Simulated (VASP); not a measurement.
Set up this calculation in VASP 6.6.1, as the native input.

```yaml
Task: single point
Functional: PBE
Potentials_or_basis: VASP PAW PBE potentials, release 64 (Pd, Sc_sv)
Cutoff: 520 eV
k_mesh: 3 × 3 × 3
Occupations: gaussian, width 0.1 eV
Spin: no spin polarisation
Dipole_correction: no
Further_INCAR_settings: ALGO = Fast; EDIFF = 1e-07; NBANDS = 52
```

The structure of ScPd lies in POSCAR:

```
ScPd
1.0
    5.3476090000     -0.3242700000      0.3187430000
    0.3390860000      5.1539810000     -0.2924260000
    0.4288490000     -0.1284030000      5.1874620000
Pd Sc
4 4
Direct
    0.7105050570      0.0415889041      0.3580363892
    0.6581401449      0.6869638774      0.0319203369
    0.4365127237      0.7101988808      0.6491168982
    0.4320529446      0.3811105315      0.2845932706
    0.5992786968      0.1411852592      0.8479555804
    0.0006438229      0.3525136463      0.0891167861
    0.9272763559      0.6009152247      0.5723288938
    0.1235001345      0.0904399449      0.5900903347
```

The cell was built by a generator and needn't be a form met in nature.

These files were run (other wordings do the same):

INCAR

```
SYSTEM = ScPd
PREC     = Accurate       ! precision mode
ENCUT    = 520            ! plane-wave cutoff, eV
EDIFF    = 1E-7           ! SCF threshold, eV
ISMEAR   = 0              ! smearing method
SIGMA    = 0.1            ! smearing width, eV
LREAL    = .FALSE.        ! projectors in reciprocal space
LASPH    = .TRUE.         ! aspherical terms in the spheres
NELM     = 100            ! most SCF steps
ALGO     = Fast           ! electronic algorithm
ISIF     = 2              ! what is computed and relaxed
LWAVE    = .FALSE.        ! write WAVECAR
LCHARG   = .TRUE.         ! write CHGCAR
GGA      = PE             ! functional
LELF     = .TRUE.         ! ELF
LVHAR    = .TRUE.       
NBANDS   = 52             ! bands
```

KPOINTS

```
regular mesh
0
G
  3 3 3
  0 0 0
```

Potentials or basis: VASP PAW PBE potentials, release 64 (Pd, Sc_sv).

Launch:

```sh
$ cat potpaw_PBE.64/Pd/POTCAR potpaw_PBE.64/Sc_sv/POTCAR > POTCAR
$ mpirun -np 1 vasp_std > vasp.out
```

It gave:

```yaml
Pressure: 23.8 GPa
Largest_force: 3.597 eV/Å
Band_gap_on_the_k_mesh: none (metal or under the smearing width)
```

Caveat: the k mesh is coarse (spacing up to 0.41 Å⁻¹), so the values aren't converged; so large a pressure means that the cell lies far from this level's equilibrium, or that cutoff or potentials fall short.

Wall time 88 s on 1 thread of Intel(R) Xeon(R) 6975P-C (Granite Rapids), on a shared host, peak memory 0.27 GiB.
